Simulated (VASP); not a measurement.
Method: LDA (Ceperley-Alder, Perdew-Zunger), VASP's LDA PAW potentials (set 64) (plane waves; VASP).

VASP ran on this input.

**INCAR**
```
SYSTEM = Ir
PREC = Accurate
ENCUT = 500
EDIFF = 1E-6
NELM = 100
ALGO = Normal
LREAL = .FALSE.
LASPH = .TRUE.
ISMEAR = 1
SIGMA = 0.1
LMAXMIX = 6
LWAVE = .FALSE.
LCHARG = .FALSE.
IBRION = 2
ISIF = 3
NSW = 40
EDIFFG = -0.02
PSTRESS = 450
```

File KPOINTS:
```
Automatic mesh
0
Gamma
17 17 17
0 0 0
```

File POSCAR:
```
Ir
1
    0.0000000000     1.8535864108     1.8535864108
    1.8535864108    -0.0000000000     1.8535864108
    1.8535864108     1.8535864108    -0.0000000000
Ir
1
Direct
  0.0000000000   0.0000000000   0.0000000000
```

POTCAR, in this order: Ir (LDA.64 set). Program: vasp_std.

Unless said otherwise, spin-orbit coupling is left out, though it shifts the bands of the heavy elements here.

### Question
What does the run give for the energy per atom (σ→0, without the pressure–volume term) and band gap (on the k-mesh)?

### Answer

The energy per atom (σ→0) is -10173 meV/atom and the band gap (on the k-mesh) is none (metal, semimetal or under 0.01 eV).

### OSZICAR
```
...
DAV:   5    -0.107441194210E+02   -0.20497E-04   -0.20498E-04  4000   0.773E-02    0.209E+01
DAV:   6    -0.102923394149E+02    0.45178E+00   -0.75764E-01  3136   0.126E+01    0.912E+00
DAV:   7    -0.101810088603E+02    0.11133E+00   -0.30232E-01  3520   0.733E+00    0.154E+00
DAV:   8    -0.101737208331E+02    0.72880E-02   -0.28787E-03  2968   0.911E-01    0.353E-01
DAV:   9    -0.101730258303E+02    0.69500E-03   -0.78966E-04  3776   0.493E-01    0.446E-02
DAV:  10    -0.101730233505E+02    0.24798E-05   -0.78220E-06  3560   0.329E-02    0.472E-03
DAV:  11    -0.101730234181E+02   -0.67634E-07   -0.13268E-07  2144   0.444E-03
   1 F= -.65955992E+01 E0= -.65955551E+01  d E =-.659560E+01
```

The compound is Ir in the fcc structure. It was relaxed first under an external pressure of 45 GPa. With PSTRESS set, F and E0 in the last line of OSZICAR include the pressure–volume term, so they lie above the energies of the electronic steps.
